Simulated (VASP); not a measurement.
# Os in VASP: single point with PBEsol

Aim: the single point of Os with PBEsol.

All numbers are computed with VASP 6.6.1; they aren't measurements. Logs are shortened: lines on timing, memory, paths and dates and some standing lists are left out, and cuts for length are marked.

### Step 1. Starting point

The cell holds a slab with vacuum, 1 atom: a = 3.069 Å, b = 3.069 Å, c = 14.000 Å, α = 90.00°, β = 90.00°, γ = 120.00°.

The cell was built by a generator and needn't be a form met in nature.

### Step 2. Single point, PBEsol, collinear spin, typed start

The input, INCAR:

```
SYSTEM = Os
PREC = Accurate ; ENCUT = 520
EDIFF = 1E-6 ; ISMEAR = -1
SIGMA = 0.05 ; LREAL = .FALSE.
LASPH = .TRUE. ; NELM = 150
ALGO = Normal ; ISIF = 2
LWAVE = .FALSE. ; LCHARG = .TRUE.
ISPIN = 2 ; MAGMOM = 1.063
LORBIT = 11 ; NUPDOWN = 1.063
LMAXMIX = 4 ; GGA = PS
LELF = .TRUE. ; LVHAR = .TRUE.
NBANDS = 14
```

The input, KPOINTS:

```
Automatic mesh
0
G
  7 7 1
  0 0 0
```

The input, POSCAR:

```
Os
1.0
    3.0690000000      0.0000000000      0.0000000000
   -1.5345000000      2.6578320000      0.0000000000
    0.0000000000      0.0000000000     14.0000000000
Os
1
Direct
    0.0000000000      0.0000000000      0.5000000000
```

Potentials or basis: VASP PAW PBE potentials, release 64 (Os).

The run is started by

```console
> cat potpaw_PBE.64/Os/POTCAR > POTCAR
> mpirun -np 1 vasp_std > vasp.out
```

OUTCAR:

```text
SYSTEM = Os
   PREC = Accurate
   ENCUT = 520
   EDIFF = 1E-6
   ISMEAR = -1
   LREAL = .FALSE.
   LASPH = .TRUE.
   NELM = 150
   ISIF = 2
   ISPIN = 2
   LORBIT = 11
   NUPDOWN = 1.063
   GGA = PS

 ion  position               nearest neighbor table
   1  0.000  0.000  0.500-

  LATTYP: Found a hexagonal cell.
 ALAT       =     3.0690000000
 C/A-ratio  =     4.5617464972

  Lattice vectors:

 A1 = (   3.0690000000,   0.0000000000,   0.0000000000)
 A2 = (  -1.5345000000,   2.6578320000,   0.0000000000)
 A3 = (   0.0000000000,   0.0000000000,  14.0000000000)

Analysis of symmetry for initial positions (statically):
=====================================================================
 Subroutine PRICEL returns:
 Original cell was already a primitive cell.

 Routine SETGRP: Setting up the symmetry group for a
 hexagonal supercell.

 Subroutine GETGRP returns: Found 24 space group operations
 (whereof 24 operations were pure point group operations)
 out of a pool of 24 trial point group operations.

The static configuration has the point symmetry D_6h.

Analysis of symmetry for dynamics (positions and initial velocities):
=====================================================================
 Subroutine PRICEL returns:
 Original cell was already a primitive cell.

 Routine SETGRP: Setting up the symmetry group for a
 hexagonal supercell.

 Subroutine GETGRP returns: Found 24 space group operations
 (whereof 24 operations were pure point group operations)
 out of a pool of 24 trial point group operations.

The dynamic configuration has the point symmetry D_6h.

Analysis of structural, dynamic, and magnetic symmetry:
=====================================================================
 Subroutine PRICEL returns:
 Original cell was already a primitive cell.

 Routine SETGRP: Setting up the symmetry group for a
 hexagonal supercell.

 Subroutine GETGRP returns: Found 24 space group operations
 (whereof 24 operations were pure point group operations)
 out of a pool of 24 trial point group operations.

The overall configuration has the point symmetry D_6h.

 Subroutine INISYM returns: Found 24 space group operations
 (whereof 24 operations are pure point group operations),
 and found     1 'primitive' translations

----------------------------------------------------------------------------------------

                                     Primitive cell

  volume of cell :     114.1964

  direct lattice vectors                    reciprocal lattice vectors
     3.069000000  0.000000000  0.000000000     0.325839036  0.188123252  0.000000000
[... 111 lines left out ...]
  ---------------------------------------------------
  free energy    TOTEN  =        -7.12798067 eV

  energy without entropy =       -7.09655702  energy(sigma->0) =       -7.11226885

 E-fermi :  -3.8126     XC(G=0):  -3.4033

 val. band max:       -3.8491278805   @ k =   0.4286   0.1429   0.0000
 cond. band min:      -4.0409951169   @ k =   0.1429   0.1429   0.0000
 fundamental gap:     -0.1918672363
 Fermi energy:        -4.1051845835

 spin component 1

 k-point     1 :       0.0000    0.0000    0.0000
  band No.  band energies     occupation
      1      -9.3504      1.00000
      2      -5.6497      1.00000
      3      -5.3076      1.00000
      4      -5.3076      1.00000
      5      -3.7153      0.00041
      6      -3.7153      0.00041
      7      -2.3492      0.00000
      8       1.3937      0.00000
      9       2.4316      0.00000
     10       3.0120      0.00000
     11       5.8696      0.00000
     12       6.8151      0.00000
     13      10.9268      0.00000
     14      11.2028      0.00000
[... 104 lines left out ...]
  band No.  band energies     occupation
      1      -5.9941      1.00000
      2      -5.6796      1.00000
      3      -5.3519      1.00000
      4      -5.0284      1.00000
      5      -4.6686      0.99999
      6      -0.1266      0.00000
      7       2.1641      0.00000
      8       3.7112      0.00000
      9       4.4750      0.00000
     10       6.4523      0.00000
     11       7.1267      0.00000
     12       7.8911      0.00000
     13       8.1264      0.00000
     14       8.4230      0.00000
 Fermi energy:        -3.8126468936

 spin component 2

 k-point     1 :       0.0000    0.0000    0.0000
  band No.  band energies     occupation
      1      -9.2031      1.00000
      2      -4.9736      1.00000
      3      -4.9736      1.00000
      4      -4.4784      1.00000
      5      -2.9763      0.00000
      6      -2.9763      0.00000
      7      -2.0112      0.00000
      8       1.4487      0.00000
      9       2.4605      0.00000
     10       3.1429      0.00000
     11       5.9319      0.00000
     12       6.9501      0.00000
     13      11.0040      0.00000
     14      11.1698      0.00000
[... 105 lines left out ...]
      1      -5.7310      1.00000
      2      -5.1041      1.00000
      3      -5.0611      1.00000
      4      -4.3700      0.99999
      5      -3.3414      0.00008
      6       0.2285      0.00000
      7       2.4168      0.00000
      8       4.3217      0.00000
      9       4.7069      0.00000
     10       6.4976      0.00000
     11       7.3584      0.00000
     12       7.9533      0.00000
     13       8.2485      0.00000
     14       8.5169      0.00000

------------------------ aborting loop because EDIFF is reached ----------------------------------------

  FORCE on cell =-STRESS in cart. coord.  units (eV):
  Direction    XX          YY          ZZ          XY          YZ          ZX
  --------------------------------------------------------------------------------------
  -------------------------------------------------------------------------------------
  Total       -9.5807607     -9.5807610     -0.0049327      0.0000000     -0.0000000      0.0000000
  in kB     -134.4182157   -134.4182193     -0.0692059      0.0000000     -0.0000000      0.0000000
  external PRESSURE =     -89.6352136 kB  Pullay stress =       0.0000000 kB

 VOLUME and BASIS-vectors are now :
 -----------------------------------------------------------------------------
  energy-cutoff  :      520.00
  volume of cell :      114.20
      direct lattice vectors                 reciprocal lattice vectors
     3.069000000  0.000000000  0.000000000     0.325839036  0.188123252  0.000000000
    -1.534500000  2.657832000  0.000000000     0.000000000  0.376246505  0.000000000
     0.000000000  0.000000000 14.000000000     0.000000000  0.000000000  0.071428571

 POSITION                                       TOTAL-FORCE (eV/Angst)
 -----------------------------------------------------------------------------------
      0.00000      0.00000      7.00000        -0.000000      0.000000      0.000000
 -----------------------------------------------------------------------------------
    total drift:                               -0.000000      0.000000      0.000000

  FREE ENERGIE OF THE ION-ELECTRON SYSTEM (eV)
  ---------------------------------------------------
  free  energy   TOTEN  =        -7.1279806744 eV

  energy  without entropy=       -7.0965570194  energy(sigma->0) =       -7.11226885

 total charge

# of ion       s       p       d       tot
------------------------------------------
    1        0.544   0.202   5.613   6.360

 magnetization (x)

# of ion       s       p       d       tot
------------------------------------------
    1        0.049  -0.007   0.937   0.979
```

OSZICAR:

```text
N       E                     dE             d eps       ncg     rms          rms(c)
DAV:   1     0.329399788444E+02    0.32940E+02   -0.23853E+03   448   0.373E+02
DAV:   2    -0.453900444056E+01   -0.37479E+02   -0.33686E+02   568   0.103E+02
DAV:   3    -0.768892050143E+01   -0.31499E+01   -0.29785E+01   574   0.259E+01
DAV:   4    -0.771986356186E+01   -0.30943E-01   -0.30917E-01   520   0.315E+00
DAV:   5    -0.772004342419E+01   -0.17986E-03   -0.17984E-03   592   0.222E-01    0.542E+00
DAV:   6    -0.714400655174E+01    0.57604E+00   -0.24537E+00   528   0.694E+00    0.140E+00
DAV:   7    -0.712664303418E+01    0.17364E-01   -0.10538E-01   502   0.147E+00    0.745E-01
DAV:   8    -0.712618484257E+01    0.45819E-03   -0.35894E-03   460   0.277E-01    0.387E-01
DAV:   9    -0.712707070269E+01   -0.88586E-03   -0.15390E-03   460   0.185E-01    0.942E-02
DAV:  10    -0.712753842089E+01   -0.46772E-03   -0.63899E-05   460   0.448E-02    0.353E-02
DAV:  11    -0.712788873161E+01   -0.35031E-03   -0.15005E-05   454   0.194E-02    0.170E-02
DAV:  12    -0.712797329563E+01   -0.84564E-04   -0.12685E-05   472   0.145E-02    0.860E-03
DAV:  13    -0.712798076763E+01   -0.74720E-05   -0.30453E-06   496   0.719E-03    0.420E-03
DAV:  14    -0.712798067445E+01    0.93184E-07   -0.15245E-06   454   0.552E-03
   1 F= -.71279807E+01 E0= -.71122688E+01  d E =-.314237E-01  mag=     1.0630
```

Wall time 50 s (1 thread of AMD EPYC 7R13 (Zen 3), shared host); peak memory 0.24 GiB.

What came out:

- Free energy: -7.1280 eV
- Net moment: 1.06 μB per cell
- Site moments: Os +0.98 μB
- Valence electrons inside the program's atomic spheres: Os 6.36

Caveat: the PAW data sets were made with another functional, which shifts forces and pressure a little; the total moment is fixed, so each spin has its own Fermi level.
